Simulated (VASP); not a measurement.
# Ag (I4/mmm) in VASP: a series of runs

The runs below take Ag through single point, with PBE.

Everything below comes from runs of VASP 6.6.1. Logs are shortened: lines on timing, memory, paths and dates and some standing lists are left out, and cuts for length are marked.

## Step 1: The cell of the first run

Symmetry: I4/mmm, No. 139, tetragonal system. Conventional cell: a = 2.859 Å, b = 2.859 Å, c = 4.225 Å, α = 90.00°, β = 90.00°, γ = 90.00°. Ag (site symmetry 4/mmm) has 12 Ag at 2.86 to 2.92 Å within 3.8 Å.

## Step 2: Single point, PBE

Input file INCAR:

```
ALGO = Normal
EDIFF = 1E-7
ENCUT = 520
GGA = PE
ISIF = 2
ISMEAR = -1
LASPH = T
LCHARG = T
LELF = T
LREAL = F
LVHAR = T
LWAVE = F
NBANDS = 18
NELM = 60
PREC = Accurate
SIGMA = 0.1
```

Input file KPOINTS:

```
k-points
0
Gamma
  12 12 7
```

Input file POSCAR:

```
Ag
1.0
    2.8590000000      0.0000000000      0.0000000000
    0.0000000000      2.8590000000      0.0000000000
    0.0000000000      0.0000000000      4.2247343976
Ag
2
Direct
    0.0000000000      0.0000000000      0.0000000000
    0.5000000000      0.5000000000      0.5000000000
```

Potentials or basis: VASP PAW PBE potentials, release 64 (Ag).

Started as:

```console
cat potpaw_PBE.64/Ag/POTCAR > POTCAR
mpirun -np 1 vasp_std > vasp.out
```

OUTCAR:

```text
EDIFF = 1E-7
   ENCUT = 520
   GGA = PE
   ISIF = 2
   ISMEAR = -1
   LASPH = T
   LREAL = F
   NELM = 60
   PREC = Accurate

 ion  position               nearest neighbor table
   1  0.000  0.000  0.000-   2 2.92   2 2.92   2 2.92   2 2.92   2 2.92   2 2.92   2 2.92   2 2.92

   2  0.500  0.500  0.500-   1 2.92   1 2.92   1 2.92   1 2.92   1 2.92   1 2.92   1 2.92   1 2.92

  LATTYP: Found a simple tetragonal cell.
 ALAT       =     2.8590000000
 C/A-ratio  =     1.4776965364

  Lattice vectors:

 A1 = (   2.8590000000,   0.0000000000,   0.0000000000)
 A2 = (   0.0000000000,   2.8590000000,   0.0000000000)
 A3 = (   0.0000000000,   0.0000000000,   4.2247343976)

Analysis of symmetry for initial positions (statically):
=====================================================================
 Subroutine PRICEL returns following result:

  LATTYP: Found a body centered tetragonal cell.
 ALAT       =     2.8590000000
 C/A-ratio  =     1.4776965364

  Lattice vectors:

 A1 = (   1.4295000000,  -1.4295000000,  -2.1123671988)
 A2 = (  -1.4295000000,   1.4295000000,  -2.1123671988)
 A3 = (   1.4295000000,   1.4295000000,   2.1123671988)

   2 primitive cells build up your supercell.

 Routine SETGRP: Setting up the symmetry group for a
 simple tetragonal supercell.

 Subroutine GETGRP returns: Found 16 space group operations
 (whereof 16 operations were pure point group operations)
 out of a pool of 16 trial point group operations.

The static configuration has the point symmetry D_4h.

Analysis of symmetry for dynamics (positions and initial velocities):
=====================================================================
 Subroutine PRICEL returns following result:

  LATTYP: Found a body centered tetragonal cell.
 ALAT       =     2.8590000000
 C/A-ratio  =     1.4776965364

  Lattice vectors:

 A1 = (   1.4295000000,  -1.4295000000,  -2.1123671988)
 A2 = (  -1.4295000000,   1.4295000000,  -2.1123671988)
 A3 = (   1.4295000000,   1.4295000000,   2.1123671988)

   2 primitive cells build up your supercell.

 Routine SETGRP: Setting up the symmetry group for a
 simple tetragonal supercell.

 Subroutine GETGRP returns: Found 16 space group operations
 (whereof 16 operations were pure point group operations)
 out of a pool of 16 trial point group operations.

The dynamic configuration has the point symmetry D_4h.

 Subroutine INISYM returns: Found 16 space group operations
 (whereof 16 operations are pure point group operations),
 and found     2 'primitive' translations

----------------------------------------------------------------------------------------

                                     Primitive cell

  volume of cell :      17.2662

  direct lattice vectors                    reciprocal lattice vectors
     1.429500000 -1.429500000 -2.112367199     0.349772648  0.000000000 -0.236701271
    -1.429500000  1.429500000 -2.112367199     0.000000000  0.349772648 -0.236701271
     1.429500000  1.429500000  2.112367199     0.349772648  0.349772648  0.000000000

  length of vectors
     2.923873404  2.923873404  2.923873404     0.422336828  0.422336828  0.494653222

  position of ions in fractional coordinates (direct lattice)
     0.000000000  0.000000000  0.000000000

  ion indices of the primitive-cell ions
   primitive index   ion index
                 1           1

----------------------------------------------------------------------------------------

 KPOINTS: k-points

Automatic generation of k-mesh.
 Grid dimensions read from file:
 generate k-points for:   12   12    7

 Generating k-lattice:

  Cartesian coordinates                     Fractional coordinates (reciprocal lattice)
     0.029147721  0.000000000  0.000000000     0.083333333  0.000000000  0.000000000
     0.000000000  0.029147721  0.000000000     0.000000000  0.083333333  0.000000000
     0.000000000  0.000000000  0.033814467     0.000000000  0.000000000  0.142857143

  Length of vectors
     0.029147721  0.029147721  0.033814467

  Shift w.r.t. Gamma in fractional coordinates (k-lattice)
     0.000000000  0.000000000  0.000000000

 Subroutine IBZKPT returns following result:
 ===========================================

 Found    112 irreducible k-points:

 Following reciprocal coordinates:
            Coordinates               Weight
  0.000000  0.000000  0.000000      1.000000
  0.083333  0.000000  0.000000      4.000000
  0.166667  0.000000  0.000000      4.000000
  0.250000  0.000000  0.000000      4.000000
  0.333333  0.000000  0.000000      4.000000
  0.416667  0.000000  0.000000      4.000000
[... 16 lines left out ...]
  0.333333  0.333333  0.000000      4.000000
  0.416667  0.333333  0.000000      8.000000
 [... further k-points ...]
   k-points           NKPTS =    112   k-points in BZ     NKDIM =    112   number of bands    NBANDS=     18
   number of dos      NEDOS =    301   number of ions     NIONS =      2
   total plane-waves  NPLWV =  18432
   dimension x,y,z NGX =    24 NGY =   24 NGZ =   32
   dimension x,y,z NGXF=    48 NGYF=   48 NGZF=   64
   ions per type =               2
   NGX,Y,Z   is equivalent  to a cutoff of  13.96, 13.96, 12.59 a.u.
   NGXF,Y,Z  is equivalent  to a cutoff of  27.91, 27.91, 25.18 a.u.
 SYSTEM =  unknown system
   PREC   = accura    normal or accurate (medium, high low for compatibility)
   ISTART =      0    job   : 0-new  1-cont  2-samecut
   ICHARG =      2    charge: 1-file 2-atom 10-const
   ISPIN  =      1    spin polarized calculation?
   LNONCOLLINEAR =      F non collinear calculations
   LSORBIT =      F    spin-orbit coupling
   LASPH  =      T    aspherical Exc in radial PAW
   ENCUT  =  520.0 eV  38.22 Ry    6.18 a.u.   5.32  5.32  7.86*2*pi/ulx,y,z
   NELM   =     60;   NELMIN=  2; NELMDL= -5     # of ELM steps
   EDIFF  = 0.1E-06   stopping-criterion for ELM
   LREAL  =      F    real-space projection
   EDIFFG = 0.1E-05   stopping-criterion for IOM
   NSW    =      0    number of steps for IOM
   IBRION =     -1    ionic relax: 0-MD 1-quasi-New 2-CG
   NFREE  =      0    steps in history (QN), initial steepest desc. (CG)
   ISIF   =      2    stress and relaxation
   ISYM   =      2    0-nonsym 1-usesym 2-fastsym
   POTIM  = 0.5000    time-step for ionic-motion
   TEBEG  =    0.0;   TEEND  =   0.0 temperature during run
   PSTRESS=    0.0 pullay stress
   NELECT =      22.0000    total number of electrons
   NUPDOWN=      -1.0000    fix difference up-down
   EMIN   =  10.00;   EMAX   =-10.00  energy-range for DOS
   EFERMI =   0.00;   METHOD = LEGACY
   ISMEAR =    -1;   SIGMA  =   0.10  broadening in eV -4-tet -1-fermi 0-gaus
   EFERMI_NEDOS =   21; number of points for ismear=-14 and -15
   IALGO  =     38    algorithm
   IMIX   =      4    mixing-type and parameters
     AMIX     =   0.40;   BMIX     =  1.00
     AMIX_MAG =   1.60;   BMIX_MAG =  1.00
  volume/ion in A,a.u.               =      17.27       116.52
  Fermi-wavevector in a.u.,A,eV,Ry     =   1.408661  2.661983 26.998391  1.984326
  Thomas-Fermi vector in A             =   2.530796
   LORBIT       =      0    0 simple, 1 ext, 2 COOP (PROOUT), +10 PAW based schemes
   GGA     = PE    functional components
   LHFCALC =     F    Hartree Fock is set to
   AEXX    =    0.0000 exact exchange contribution
   IVDW    =     0    specifies the selected vdW correction
   LEPSILON=     F    determine dielectric tensor
   LRPA    =     F    only Hartree local field effects (RPA)
 non-spin polarized calculation
  energy-cutoff  :      520.00
  volume of cell :       34.53
 maximum number of plane-waves:       947
 NGX is ok and might be reduce to    24
   NGX = 11   NGY = 11   NGZ = 15

 number of electron      21.9999997 magnetization

 Free energy of the ion-electron system (eV)
  ---------------------------------------------------
  ext. energy  EPLUGINS =         0.00000000
  ---------------------------------------------------
  free energy    TOTEN  =        -5.42427745 eV

  energy without entropy =       -5.40537891  energy(sigma->0) =       -5.41482818

 E-fermi :   8.2524     XC(G=0): -12.1346

 val. band max:        8.2507267895   @ k =   0.5000   0.1667   0.0000
 cond. band min:       8.2699970557   @ k =   0.0000   0.0000   0.1429
 fundamental gap:      0.0192702661
 Fermi energy:         8.2524391729

 k-point     1 :       0.0000    0.0000    0.0000
  band No.  band energies     occupation
      1       0.5812      2.00000
      2       1.8904      2.00000
      3       2.0201      2.00000
      4       3.3151      2.00000
      5       3.5917      2.00000
      6       3.5917      2.00000
[... 10 lines left out ...]
     17      25.7864      0.00000
     18      25.8731      0.00000

 k-point     2 :       0.0833    0.0000    0.0000
  band No.  band energies     occupation
      1       0.7287      2.00000
      2       1.9624      2.00000
      3       2.0985      2.00000
      4       3.3719      2.00000
      5       3.5438      2.00000
      6       3.6260      2.00000
[... 10 lines left out ...]
     17      25.7605      0.00000
     18      26.8025      0.00000

 k-point     3 :       0.1667    0.0000    0.0000
  band No.  band energies     occupation
      1       1.1486      2.00000
      2       2.1111      2.00000
      3       2.3716      2.00000
      4       3.4176      2.00000
      5       3.5143      2.00000
      6       3.7264      2.00000
[... 10 lines left out ...]
     17      24.7298      0.00000
     18      25.6070      0.00000

 k-point     4 :       0.2500    0.0000    0.0000
  band No.  band energies     occupation
      1       1.7616      2.00000
      2       2.3042      2.00000
      3       2.7837      2.00000
      4       3.2574      2.00000
      5       3.6425      2.00000
      6       3.8853      2.00000
[... 375 lines left out ...]
      4       2.4970      2.00000
      5       4.1059      2.00000
      6       4.1059      2.00000
[... 10 lines left out ...]
     17      19.4686      0.00000
     18      19.4686      0.00000

 k-point    23 :       0.3333    0.3333    0.0000
  band No.  band energies     occupation
      1       2.3019      2.00000
      2       2.3963      2.00000
      3       2.4225      2.00000
      4       2.5535      2.00000
      5       4.1618      2.00000
      6       4.7561      2.00000
[... 10 lines left out ...]
     17      20.6712      0.00000
     18      20.8789      0.00000

 k-point    24 :       0.4167    0.3333    0.0000
  band No.  band energies     occupation
      1       2.1925      2.00000
      2       2.2558      2.00000
      3       2.2747      2.00000
      4       2.3488      2.00000
      5       4.5547      2.00000
      6       4.9054      2.00000
[... 10 lines left out ...]
     17      19.4304      0.00000
     18      19.5087      0.00000

 [... further k-points ...]
[... 5 lines left out ...]
  --------------------------------------------------------------------------------------
  -------------------------------------------------------------------------------------
  Total        0.8905588      0.8905588      0.3271991      0.0000000      0.0000000      0.0000000
  in kB       41.3185877     41.3185877     15.1808114      0.0000000      0.0000000      0.0000000
  external PRESSURE =      32.6059956 kB  Pullay stress =       0.0000000 kB

 VOLUME and BASIS-vectors are now :
 -----------------------------------------------------------------------------
  energy-cutoff  :      520.00
  volume of cell :       34.53
      direct lattice vectors                 reciprocal lattice vectors
     2.859000000  0.000000000  0.000000000     0.349772648  0.000000000  0.000000000
     0.000000000  2.859000000  0.000000000     0.000000000  0.349772648  0.000000000
     0.000000000  0.000000000  4.224734398     0.000000000  0.000000000  0.236701271

 POSITION                                       TOTAL-FORCE (eV/Angst)
 -----------------------------------------------------------------------------------
      0.00000      0.00000      0.00000        -0.000000     -0.000000     -0.000000
      1.42950      1.42950      2.11237         0.000000      0.000000      0.000000
 -----------------------------------------------------------------------------------
    total drift:                                0.000000      0.000000     -0.000000

  FREE ENERGIE OF THE ION-ELECTRON SYSTEM (eV)
  ---------------------------------------------------
  free  energy   TOTEN  =        -5.4242774483 eV

  energy  without entropy=       -5.4053789134  energy(sigma->0) =       -5.41482818
```

Run time: 25 s. Hardware: 1 thread of Intel Xeon Platinum 8488C (Sapphire Rapids), shared host; peak memory 0.18 GiB.

Results:

| Quantity | Value |
| --- | --- |
| Free energy | -5.4243 eV |
| Pressure | 3.3 GPa |
| Band gap on the k mesh | zero (bands 11 and 12 overlap by 8.33 eV) |

Caveat: the cell stands under pressure.

## Step 3: Single point, PBE

This run uses another cell than the first one, of 17.50 Å³/atom.

Input file INCAR:

```
PREC = Accurate
ENCUT = 520
EDIFF = 1E-6
ISMEAR = -1
SIGMA = 0.1
LREAL = F
LASPH = T
NELM = 60
ALGO = Normal
ISIF = 2
LWAVE = F
LCHARG = F
GGA = PE
NBANDS = 18
```

Input file KPOINTS:

```
Automatic mesh
0
Gamma
  12 12 7
```

POSCAR: that of step 2 with these lines changed.

```diff
@@ -4,3 +4,3 @@
     0.0000000000      2.8590000000      0.0000000000
-    0.0000000000      0.0000000000      4.2247343976
+    0.0000000000      0.0000000000      4.2809329630
 Ag
```

Potentials or basis: VASP PAW PBE potentials, release 64 (Ag).

Started as:

```console
cat potpaw_PBE.64/Ag/POTCAR > POTCAR
mpirun -np 1 vasp_std > vasp.out
```

Wall time 23 s (1 thread of Intel Xeon Platinum 8488C (Sapphire Rapids), shared host); peak memory 0.18 GiB.

It converged, with:

```
Free energy            : -5.4264 eV
Pressure               : 1.9 GPa
Band gap on the k mesh : zero (bands 11 and 12 overlap by 8.27 eV)
```

Stress tensor (GPa, compression positive):
```
 2.97  0.00  0.00
 0.00  2.97  0.00
 0.00  0.00 -0.16
```

Levels at points of the mesh, in eV from the Fermi level:
```csv
k point,band 8,band 9,band 10,band 11,band 12,band 13,band 14,band 15
"(0.00, 0.00, 0.00)",-3.55,-2.98,-2.79,-2.79,1.02,5.64,11.22,11.22
"(0.50, 0.00, 0.00)",-4.05,-3.64,-3.64,-0.34,-0.34,8.54,8.54,8.69
"(0.50, 0.50, 0.00)",-2.90,-2.63,-2.63,1.96,1.96,7.01,7.01,10.21
```
